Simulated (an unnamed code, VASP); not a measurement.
## N (N2): VASP beside the unnamed code

One calculation is typed for both programs; each brings its own data sets and cutoff. How far apart do they land? The structure shown is the end of the VASP relaxation below.

Method: plane waves, with VASP 6.6.1 beside it; single point at LDA, in the unnamed code.

**1. The starting structure**

The cell holds 2 atoms: 2 N. Its edges and angles: a = 11.000 Å, b = 11.500 Å, c = 14.000 Å, α = 90.0°, β = 90.0°, γ = 90.0°. Vacuum lies along a, b and c.

As a file:

```xyz
2
Lattice="11.0000 0.0000 0.0000 0.0000 11.5000 0.0000 0.0000 0.0000 14.0000" Properties=species:S:1:pos:R:3
N     5.5000    5.7500    6.4482
N     5.5000    5.7500    7.5518
```

**2. VASP: relaxation, LDA**

This run makes the geometry at which the two programs are then compared.

Lines of VASP's logs that name or quote its potential files are left out.

Input file INCAR:

```
SYSTEM = N
PREC = Normal
ENCUT = 400
EDIFF = 1E-05
NELM = 120
ISMEAR = 0
SIGMA = 0.01
LREAL = Auto
ALGO = Fast
GGA = CA
NBANDS = 11
LORBIT = 11
LWAVE = .FALSE.
LCHARG = .FALSE.
NCORE = 4
IBRION = 2
NSW = 20
ISIF = 2
EDIFFG = -0.03
POTIM = 0.4
MAXMIX = 40
ISYM = 0
```

Input file POSCAR:

```
N
1.0
   11.0000000000      0.0000000000      0.0000000000
    0.0000000000     11.5000000000      0.0000000000
    0.0000000000      0.0000000000     14.0000000000
N
2
Direct
    0.5000000000      0.5000000000      0.4607142900
    0.5000000000      0.5000000000      0.5392857100
```

Input file KPOINTS:

```
Automatic mesh
0
Gamma
1 1 1
0 0 0
```

Potentials, in the order of the species: N (LDA family, release 64).

Run with:

```
mpirun -np 4 vasp_gam
```

Numbers of over 12 decimals in the logs are rounded to 6 here.

Output:

```text
[banner, memory and clock lines left out]
running    4 mpi-ranks, on    1 nodes
 distrk:  each k-point on    4 cores,    1 groups
 distr:  one band on    4 cores,    1 groups

 POSCAR found type information on POSCAR N
 POSCAR found :  1 types and       2 ions
|                                                                             |
|               ----> ADVICE to this user running VASP <----                  |
|                                                                             |
|     You have a (more or less) 'small supercell' and for smaller cells       |
|     it is recommended to use the reciprocal-space projection scheme!        |
|     The real-space optimization is not efficient for small cells and it     |
|     is also less accurate ...                                               |
|     Therefore, set LREAL=.FALSE. in the INCAR file.                         |
|                                                                             |

 LDA part: xc-table for (Slater(with rela. corr.)+CA(PZ))
 , standard interpolation
 POSCAR, INCAR and KPOINTS ok, starting setup
 FFT: planning ... GRIDC
 FFT: planning ... GRID_SOFT
 FFT: planning ... GRID
 WAVECAR not read
 entering main loop
       N       E                     dE             d eps       ncg     rms          rms(c)
DAV:   1     0.100228453755E+03    0.10023E+03   -0.21352E+03    30   0.391E+02
DAV:   2     0.126235124054E+02   -0.87605E+02   -0.87367E+02    41   0.752E+01
DAV:   3    -0.163426870032E+02   -0.28966E+02   -0.28951E+02    28   0.773E+01
DAV:   4    -0.184626736735E+02   -0.21200E+01   -0.21199E+01    44   0.250E+01
DAV:   5    -0.184645052762E+02   -0.18316E-02   -0.18316E-02    25   0.685E-01    0.812E+00
RMM:   6    -0.176737115615E+02    0.79079E+00   -0.10106E+00    22   0.659E+00    0.457E+00
RMM:   7    -0.174944620631E+02    0.17925E+00   -0.11801E+00    22   0.686E+00    0.116E+00
RMM:   8    -0.174887116794E+02    0.57504E-02   -0.19728E-01    22   0.321E+00    0.402E-01
RMM:   9    -0.174835967124E+02    0.51150E-02   -0.20505E-02    22   0.105E+00    0.629E-02
RMM:  10    -0.174857342625E+02   -0.21376E-02   -0.74585E-03    22   0.562E-01    0.106E-01
RMM:  11    -0.174865053155E+02   -0.77105E-03   -0.12163E-03    22   0.259E-01    0.169E-02
RMM:  12    -0.174868581142E+02   -0.35280E-03   -0.16675E-04    22   0.900E-02    0.122E-02
RMM:  13    -0.174878919311E+02   -0.10338E-02   -0.23827E-04    22   0.795E-02    0.157E-02
RMM:  14    -0.174879276416E+02   -0.35710E-04   -0.78758E-05    21   0.384E-02    0.430E-03
RMM:  15    -0.174882263004E+02   -0.29866E-03   -0.31058E-05    21   0.328E-02    0.790E-03
RMM:  16    -0.174883038553E+02   -0.77555E-04   -0.12964E-05    18   0.188E-02    0.256E-03
RMM:  17    -0.174883516337E+02   -0.47778E-04   -0.93529E-06    17   0.185E-02    0.499E-03
RMM:  18    -0.174883569541E+02   -0.53204E-05   -0.14681E-06    17   0.850E-03
   1 F= -.17488357E+02 E0= -.17488357E+02  d E =-.174884E+02
 curvature:   0.00 expect dE= 0.000E+00 dE for cont linesearch  0.000E+00
 trial: gam= 0.00000 g(F)=  0.235E-01 g(S)=  0.000E+00 ort = 0.000E+00 (trialstep = 0.100E+01)
 search vector abs. value=  0.235E-01
 bond charge predicted
       N       E                     dE             d eps       ncg     rms          rms(c)
DAV:   1    -0.174013193060E+02    0.87032E-01   -0.50259E+00    22   0.183E+01    0.102E+00
RMM:   2    -0.173802728789E+02    0.21046E-01   -0.67275E-02    22   0.196E+00    0.457E-01
RMM:   3    -0.173776311354E+02    0.26417E-02   -0.15204E-02    22   0.959E-01    0.179E-01
RMM:   4    -0.173809351874E+02   -0.33041E-02   -0.11215E-03    22   0.240E-01    0.116E-01
RMM:   5    -0.173836895903E+02   -0.27544E-02   -0.77585E-04    22   0.161E-01    0.539E-02
RMM:   6    -0.173837650170E+02   -0.75427E-04   -0.53935E-04    22   0.132E-01    0.271E-02
RMM:   7    -0.173840414749E+02   -0.27646E-03   -0.21504E-04    23   0.793E-02    0.173E-02
RMM:   8    -0.173841919418E+02   -0.15047E-03   -0.15979E-05    19   0.265E-02    0.132E-02
RMM:   9    -0.173842300866E+02   -0.38145E-04   -0.65715E-06    17   0.159E-02    0.733E-03
RMM:  10    -0.173842551594E+02   -0.25073E-04   -0.11444E-05    17   0.213E-02    0.179E-03
RMM:  11    -0.173842664364E+02   -0.11277E-04   -0.14820E-06    17   0.725E-03    0.205E-03
RMM:  12    -0.173842687901E+02   -0.23537E-05   -0.12274E-07    13   0.352E-03
   2 F= -.17384269E+02 E0= -.17384269E+02  d E =0.104088E+00
 trial-energy change:    0.104088  1 .order    0.097306   -0.023547    0.218159
 step:   0.0844(harm=  0.0974)  dis= 0.00180  next Energy=   -17.489347 (dE=-0.990E-03)
 bond charge predicted
       N       E                     dE             d eps       ncg     rms          rms(c)
DAV:   1    -0.175025332069E+02   -0.11827E+00   -0.42000E+00    22   0.168E+01    0.964E-01
RMM:   2    -0.174895222828E+02    0.13011E-01   -0.44807E-02    22   0.172E+00    0.232E-01
RMM:   3    -0.174891734684E+02    0.34881E-03   -0.95123E-03    22   0.729E-01    0.795E-02
RMM:   4    -0.174893323160E+02   -0.15885E-03   -0.32380E-03    22   0.368E-01    0.301E-02
RMM:   5    -0.174893627397E+02   -0.30424E-04   -0.37521E-04    22   0.131E-01    0.266E-02
RMM:   6    -0.174893589448E+02    0.37949E-05   -0.63704E-05    22   0.483E-02
   3 F= -.17489359E+02 E0= -.17489359E+02  d E =-.100199E-02
 curvature:  -0.05 expect dE=-0.320E-07 dE for cont linesearch -0.320E-07
 trial: gam=-0.00526 g(F)=  0.658E-06 g(S)=  0.000E+00 ort = 0.124E-03 (trialstep = 0.817E+00)
 search vector abs. value=  0.136E-09
 reached required accuracy - stopping structural energy minimisation
```

OUTCAR, selected parts (step 2):

```text
ion  position               nearest neighbor table
   1  0.500  0.500  0.461-   2 1.10
   2  0.500  0.500  0.539-   1 1.10

 Found      1 irreducible k-points:

   k-points           NKPTS =      1   k-points in BZ     NKDIM =      1   number of bands    NBANDS=     11

   dimension x,y,z NGX =    54 NGY =   56 NGZ =   70
   dimension x,y,z NGXF=   108 NGYF=  112 NGZF=  140

   ENCUT  =  400.0 eV  29.40 Ry    5.42 a.u.  17.94 18.75 22.83*2*pi/ulx,y,z

   NELECT =      10.0000    total number of electrons

 k-points in reciprocal lattice and weights: Automatic mesh
   0.00000000  0.00000000  0.00000000       1.000

 average (electrostatic) potential at core
       1 -76.0542       2 -76.0542

 E-fermi : -10.2309

 k-point     1 :       0.0000    0.0000    0.0000
  band No.  band energies     occupation
      1     -28.2929      2.00000
      2     -13.3572      2.00000
      3     -11.8000      2.00000
      4     -11.7988      2.00000
      5     -10.2834      2.00000
      6      -2.2000      0.00000
      7      -2.1990      0.00000
      8      -0.1368      0.00000
      9       0.6232      0.00000
     10       0.6359      0.00000
    ...

  Total       -0.9493719     -0.9156104     -0.9782133      0.0000399      0.0000295     -0.0000323
  in kB       -0.8588719     -0.8283288     -0.8849639      0.0000361      0.0000267     -0.0000292
  external PRESSURE =      -0.8573882 kB  Pullay stress =       0.0000000 kB

  energy-cutoff  :      400.00
  volume of cell :     1771.00
      direct lattice vectors                 reciprocal lattice vectors
    11.000000000  0.000000000  0.000000000     0.090909091  0.000000000  0.000000000
     0.000000000 11.500000000  0.000000000     0.000000000  0.086956522  0.000000000
     0.000000000  0.000000000 14.000000000     0.000000000  0.000000000  0.071428571

 POSITION                                       TOTAL-FORCE (eV/Angst)
 -----------------------------------------------------------------------------------
      5.50000      5.75000      6.44820        -0.000011      0.000010     -0.002920
      5.50000      5.75000      7.55180         0.000011     -0.000010      0.002920
 -----------------------------------------------------------------------------------
    total drift:                                0.000010      0.000008     -0.000005

  FREE ENERGIE OF THE ION-ELECTRON SYSTEM (eV)
  ---------------------------------------------------
  free  energy   TOTEN  =       -17.4893589448 eV

  energy  without entropy=      -17.4893589448  energy(sigma->0) =      -17.48935894

 reached required accuracy - stopping structural energy minimisation

 total charge
# of ion       s       p       d       tot
------------------------------------------
    1        1.377   2.467   0.000   3.844
    2        1.377   2.467   0.000   3.844
--------------------------------------------------
tot          2.754   4.934   0.000   7.688
```

CONTCAR:

```
N
   1.00000000000000
    11.0000000000000000    0.0000000000000000    0.0000000000000000
     0.0000000000000000   11.5000000000000000    0.0000000000000000
     0.0000000000000000    0.0000000000000000   14.0000000000000000
  N
     2
Direct
     0.5000000079350269    0.4999999942362648    0.4605857681746448
     0.4999999920649731    0.5000000057637353    0.5394142318253552
```

**3. The unnamed code: single point, LDA**

The unnamed code runs on its default PAW (the set named soft_2) files.

The same cell, functional (in two slightly different forms), mesh and smearing now go to the unnamed code, which takes its cutoff from its data sets.

Input file input.yaml:

```yaml
crystal:
  lattice:
    - [11.0, 0.0, 0.0]
    - [0.0, 11.5, 0.0]
    - [0.0, 0.0, 14.0]
  atoms:
    - { symbol: "N", position: [0.50000001, 0.49999999, 0.46058577] }
    - { symbol: "N", position: [0.49999999, 0.50000001, 0.53941423] }
hamiltonian:
  xc: lda
  pseudopotentials: { kind: paw }
kpoints:
  mp_grid: { grid: [1, 1, 1] }
scf:
  occupations: { method: gaussian, width: 0.01 }
  n_extra_bands: 4
output:
  forces: true
  eigenvalues: true
```

Run with:

```
dft run input.yaml --threads 8 --pin off --max-ram 18432MiB --backend cpu --events-out ev --progress --plain --runs-dir out
```

Output:

```text
scf.n_extra_bands = 4 over 5 filled bands (N_el = 10.0): the run solves 9 bands
Engine: dft, aarch64-unknown-linux-gnu
Pseudopotentials: kind: paw
Pseudopotential: N, paw, valence charge 5, recommended cutoff 420 eV (normal), N.paw
Functional definition: SPW92
  exchange = slater_x
  correlation = pw_c
Crystal: 2 atoms, lattice volume = 1771.000 Å³
Basis set: ecut = 420 eV, 34701 PW (Γ)
Bands: 9, of which v1, the nominal top of the filled ones, is band 5 counted from 1 (4 counted from 0)
Symmetry: 8 space group operations
Space group: Pmmm (ITA 47), of the structure as read, at distance tolerance 1.2e-4 Å
k-points: 1
Non-local potential: N, projectors of the file, l = 0: 2, l = 1: 2, l = 2: 1
PAW form: soft (Blöchl's): semilocal exchange-correlation on the pseudo side does not see the compensation charge
PAW frozen core: N, regenerated for the run's functional, and the local potential with it (the file was generated under x = pbe(κ = 0.804, μ = 0.219515), c = pbe(β = 0.066725))
PAW one-centre angular grid: N, 110 points (default); XC on 64 Gauss nodes
Initial density: superposition of atomic densities (neutral atoms: chi_scale 0, normalization atom), corrected by the library's trained network
Initial wavefunctions: pseudopotential atomic-orbital guess
Functional: x = slater, c = lda
SCF iter   1: F=—  HF=-747.135853 eV  |F-HF|=—  |Δ(HF+E_count)|=         —  Δρ=1.19e-3  dr2=2.43e-2  ethr=1.77e-3  ⟨swp⟩=5.0  Hψ=59  notcnv=0
preconditioner: auto → Resta (q_TF=auto, 1.151 Å⁻¹)  ε∞=1.1  [insulator: Δε(μ)=8.146 eV  Ē_g=10.595 eV  σ=0.010 eV  W_gap=1.00  n_scr=40 (ndim 8)  ℏωp=2.5 eV  f_vac=0.959  D(μ)=0.00/eV (n_scr^D=0)  ε∞_Penn≈1.1  vacuum switching on, ρ_ref=8.1e-3 e/Å³]
SCF iter   2: F=—  HF=-747.136663 eV  |F-HF|=—  |Δ(HF+E_count)|=   8.11e-4  Δρ=4.70e-4  dr2=1.88e-3  ethr=2.43e-4  ⟨swp⟩=3.0  Hψ=27  notcnv=0
SCF iter   3: F=—  HF=-747.142800 eV  |F-HF|=—  |Δ(HF+E_count)|=   6.14e-3  Δρ=1.51e-4  dr2=2.46e-4  ethr=1.88e-5  ⟨swp⟩=5.0  Hψ=22  notcnv=0
SCF iter   4: F=—  HF=-747.144640 eV  |F-HF|=—  |Δ(HF+E_count)|=   1.84e-3  Δρ=1.66e-5  dr2=2.20e-6  ethr=2.46e-6  ⟨swp⟩=6.0  Hψ=24  notcnv=0
SCF iter   5: F=—  HF=-747.144642 eV  |F-HF|=—  |Δ(HF+E_count)|=   1.40e-6  Δρ=5.41e-6  dr2=2.77e-7  ethr=2.20e-8  ⟨swp⟩=3.0  Hψ=20  notcnv=0
SCF iter   6: F=-747.144642 eV  HF=-747.144642 eV  |F-HF|=1.00e-9  |Δ(HF+E_count)|=   1.27e-7  Δρ=1.23e-6  dr2=1.40e-8  ethr=1.00e-9  ⟨swp⟩=9.0  Hψ=57  notcnv=0
SCF 1 converged in 6 iterations: F = -747.144642 eV  dr2 = 1.40e-8
  greatest PAW one-centre occupation: 0.850 electrons in one spin orbital (limit 2), on the N atom at site 1 (counted from 0), in its partial waves of l = 0
SCF converged after 6 iterations
Free energy (F): -747.144642 eV
Harris-Foulkes:  -747.144642 eV  (|F-HF|=1.00e-9)
Internal energy: -747.144642 eV  (E = F + TS)
E sigma→0 (E₀):  -747.144642 eV
Fermi energy:    -6.234510 eV
--- Per-component energies (eV) ---
  E_band       = -150.301064
  E_kinetic    = 249.186574
  E_local      = -1499.806711  (includes V_loc(G=0)·N_el)
  E_nonlocal   = 98.775864
  E_hartree    = 592.512754
  E_xc         = -112.183263
  E_vxc        = -143.099387  (∫ρ·V_xc dr)
  E_paw        = -236.242332  (= ΣΔE_a)
  E_vpaw       = -40.384338  (= ΣTr[D̂ρ^β])
  E_aug_tail   = 0.000166  (compensation charges beyond the density's cutoff)
  E_ewald      = 160.452218
  E_core_change = 0.160088  (= ΣΔE_core)
  E_smearing   = -0.000000  (= −TS)
  E_closure    = -0.000000  (closes the sum)
  Σ components = -747.144642   (vs F -747.144642, Δ=0.00e0)
--- Forces (eV/Å), atoms counted from 1 ---
  atom   1  N      0.00000000     0.00000000     1.47091206
  atom   2  N      0.00000000     0.00000000    -1.47091206
  max |Σ_I F_I| component: 2.22e-16 eV/Å
--- Band table (eV) ---
  k-point 0: bands = ["-28.0299", "-13.3653", "-11.7297", "-11.7296", "-10.2961", "-2.1729", "-2.1729", "-0.1082", "0.6572"]
```

Run time: 1.5 s. Hardware: 8 threads of Arm Neoverse N1, shared host; peak memory 0.66 GiB.

Reading the cycles: dr2 is the Hartree energy of the density residual (eV), the measure of convergence; HF is the Harris–Foulkes estimate of the energy, which meets the free energy F at convergence.

**4. Side by side**

Known differences besides the PAW data sets themselves: the two LDA forms differ slightly; the cutoff is 420 eV in the unnamed code and 400 eV in VASP (PREC = Normal, projectors in real space); the unnamed code makes its cores anew for this functional, VASP keeps those of its LDA data sets. Total energies have different zeros and are not compared.

The two programs side by side:

```tsv
quantity	unnamed code	VASP	difference
gap on the k mesh (eV)	8.123	8.083	+0.040
```

At this near-relaxed geometry the largest component of a force difference is 1474 meV/Å.

**5. Further runs**

The difference is large enough to ask for its cause, so further runs change the set-up of one program at a time, as the table lists.

```tsv
run	r.m.s. force difference (meV/Å)
as above	851
cores kept as stored, as VASP does, whose cores stay as stored	761
The unnamed code's larger PAW set (cutoff 900 eV)	755
norm-conserving potentials (cutoff 1143 eV)	535
```

Wall times of the further runs, in the table's order: the unnamed code 0.91 s, the unnamed code 4.4 s and the unnamed code 5.5 s, on 8 threads of Arm Neoverse N1, shared host.

**6. Results**

```json
{
 "r.m.s. force difference (single point, LDA)": "851 meV/Å"
}
```

In words: The r.m.s. force difference is 851 meV/Å (single point, LDA), beyond the 12 meV/Å picked in this series as the mark of a large difference. For single point, LDA: norm-conserving potentials (cutoff 1143 eV) cuts the r.m.s. force difference from 851 to 535 meV/Å; whether that points to the cause isn't shown, since only the unnamed code's side was varied. How closely two codes agree says nothing of how well the functional describes the real material.

[Lines on the potential files, build, host, timing and source positions are cut from VASP's logs without a mark.]

[Logs are printed without paths, hosts, clocks, repeated set-up lines and the standing remarks that a program may print on its own settings, such as how far it seeks lower states.]

[Hosts, paths, dates, database ids (printed as entryN), source tags and the programs' standing remarks are cut or masked in the printed files.]
